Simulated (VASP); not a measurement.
The cell holds one Os (hcp) (0 0 0 1) slab, with vacuum along c, ions free to move until forces fall under 0.03 eV/Å, no reconstruction beyond this cell, dipole correction on.

```
Os
1.0
    2.75542     0.00000     0.00000
   -1.37771     2.38627     0.00000
    0.00000     0.00000    32.44138
Os
8
Cartesian
  1.37771   0.79542  10.77481
  0.00000   1.59084   8.68844
  1.37771   0.79542  15.13978
  0.00000   1.59084  12.95479
  1.37771   0.79542  19.48659
  0.00000   1.59084  17.30160
  1.37771   0.79542  23.75294
  0.00000   1.59084  21.66657
```

All values below come from PBE GGA, VASP's PBE PAW potentials (set 64) (plane waves; VASP). Numerical set-up: 400 eV cut-off, 11×11×1 Γ-centred mesh, first-order Methfessel-Paxton smearing of 0.10 eV, potentials Os.

Slab and bulk use different k-meshes, so the surface energy is good to a few per cent at best. Unless said otherwise, spin-orbit coupling is left out, though it shifts the bands of the heavy elements here.

- surface energy: 2.95 J/m^2
- work function: 5.16 eV
- band gap (on the k-mesh): none (metal, semimetal or under 0.01 eV)

The cell is a thin slab with vacuum, built from Os (hcp): (001) face.
